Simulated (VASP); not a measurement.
Computed with PBE GGA, VASP's PBE PAW potentials (set 64) (plane waves; VASP 6.6.1).

A VASP calculation is set up with these files.

**INCAR**
```
# general
SYSTEM   =  Mg2Sn
PREC     =  Accurate
ENCUT    =  400   # plane-wave cut-off (eV)
LREAL    =  .FALSE.   # projection in real space or not
LASPH    =  .TRUE.

# electronic loop
EDIFF    =  1E-6
NELM     =  100   # most electronic steps
ALGO     =  Normal   # blocked Davidson
LMAXMIX  =  4

# smearing
ISMEAR   =  -4

# functional
GGA      =  PE   # PBE

# ions
ISIF     =  2

# output
LWAVE    =  .FALSE.
LCHARG   =  .FALSE.
```

**KPOINTS**
```
Automatic
0
gamma
6 6 6
0 0 0
```

**POSCAR**
```
Mg2Sn
1
    0.0000000000     3.3800000000     3.3800000000
    3.3800000000     0.0000000000     3.3800000000
    3.3800000000     3.3800000000     0.0000000000
Mg Sn
2 1
Direct
  0.2500000000   0.2500000000   0.2500000000
  0.7500000000   0.7500000000   0.7500000000
  0.0000000000   0.0000000000   0.0000000000
```

POTCAR, in this order: Mg Sn_d (PBE.64 set). Program: vasp_std.

What VASP printed:

### OSZICAR
```
       N       E                     dE             d eps       ncg     rms          rms(c)
DAV:   1     0.832475488045E+02    0.83248E+02   -0.76243E+03   416   0.118E+03
DAV:   2    -0.153031499929E+01   -0.84778E+02   -0.83005E+02   421   0.282E+02
DAV:   3    -0.755854715687E+01   -0.60282E+01   -0.60076E+01   546   0.805E+01
DAV:   4    -0.769526011957E+01   -0.13671E+00   -0.13669E+00   494   0.130E+01
DAV:   5    -0.770089547909E+01   -0.56354E-02   -0.56352E-02   579   0.246E+00    0.326E+00
DAV:   6    -0.746169594628E+01    0.23920E+00   -0.27023E-01   501   0.236E+00    0.185E+00
DAV:   7    -0.739551906280E+01    0.66177E-01   -0.22599E-01   491   0.319E+00    0.470E-01
DAV:   8    -0.739709663793E+01   -0.15776E-02   -0.14452E-02   491   0.162E+00    0.174E-01
DAV:   9    -0.739736396409E+01   -0.26733E-03   -0.80242E-04   496   0.393E-01    0.251E-02
DAV:  10    -0.739738985504E+01   -0.25891E-04   -0.56028E-05   502   0.530E-02    0.102E-02
DAV:  11    -0.739740003147E+01   -0.10176E-04   -0.19410E-05   479   0.327E-02    0.373E-03
DAV:  12    -0.739740023756E+01   -0.20608E-06   -0.36803E-07   373   0.885E-03
   1 F= -.73974002E+01 E0= -.73974002E+01  d E =0.000000E+00
```

OUTCAR:
```
------------------------ aborting loop because EDIFF is reached ----------------------------------------
  FORCE on cell =-STRESS in cart. coord.  units (eV):
  Direction    XX          YY          ZZ          XY          YZ          ZX
  --------------------------------------------------------------------------------------
  Total        0.3930240      0.3930240      0.3930240      0.0000000      0.0000000     -0.0000000
  in kB        8.1536028      8.1536028      8.1536028      0.0000000      0.0000000     -0.0000000
  external PRESSURE =       8.1536028 kB  Pullay stress =       0.0000000 kB
  volume of cell :       77.23
      direct lattice vectors                 reciprocal lattice vectors
     0.000000000  3.380000000  3.380000000    -0.147928994  0.147928994  0.147928994
     3.380000000  0.000000000  3.380000000     0.147928994 -0.147928994  0.147928994
     3.380000000  3.380000000  0.000000000     0.147928994  0.147928994 -0.147928994
  FREE ENERGIE OF THE ION-ELECTRON SYSTEM (eV)
  ---------------------------------------------------
  free  energy   TOTEN  =        -7.3974002376 eV

  energy  without entropy=       -7.3974002376  energy(sigma->0) =       -7.39740024
```
(Selected blocks of OUTCAR.)

OUTCAR:
```
 val. band max:        4.2991422280   @ k =   0.0000   0.0000   0.0000

 cond. band min:       4.1252352919   @ k =   0.5000   0.5000   0.0000


 Fermi energy:         4.2153268961

 k-point     1 :       0.0000    0.0000    0.0000
  band No.  band energies     occupation
      1     -16.6514      2.00000
      2     -16.6514      2.00000
      3     -16.6514      2.00000
      4     -16.6126      2.00000
      5     -16.6126      2.00000
      6      -4.8141      2.00000
      7       4.2991      1.99919
      8       4.2991      1.95055
      9       4.2991      1.95055
     10       5.7174      0.00000
     11       6.4302      0.00000
     12       6.4302      0.00000
     13       6.4302      0.00000

 k-point     2 :       0.1667    0.0000    0.0000
  band No.  band energies     occupation
      1     -16.6513      2.00000
      2     -16.6506      2.00000
      3     -16.6506      2.00000
      4     -16.6125      2.00000
      5     -16.6125      2.00000
      6      -4.5907      2.00000
      7       2.4422      2.00000
      8       3.9967      1.99898
      9       3.9967      1.99898
     10       5.6522      0.00000
     11       6.8596      0.00000
     12       6.8596      0.00000
     13       7.7195      0.00000

 k-point     3 :       0.3333    0.0000    0.0000
  band No.  band energies     occupation
      1     -16.6509      2.00000
      2     -16.6489      2.00000
      3     -16.6489      2.00000
      4     -16.6122      2.00000
      5     -16.6122      2.00000
      6      -3.9998      2.00000
      7       0.4204      2.00000
      8       3.6073      2.00000
      9       3.6073      2.00000
     10       5.1298      0.00000
     11       6.7377      0.00000
     12       6.7377      0.00000
     13       8.5406      0.00000

 k-point     4 :       0.5000    0.0000    0.0000
  band No.  band energies     occupation
      1     -16.6507      2.00000
      2     -16.6481      2.00000
      3     -16.6481      2.00000
...
```

Unless said otherwise, spin-orbit coupling is left out, though it shifts the bands of the heavy elements here.

The compound is Mg2Sn in the antifluorite structure. The cell was not relaxed at this level. The run is one of a series of settings (ISMEAR = -4, SIGMA removed against the base run), some of them coarse on purpose.
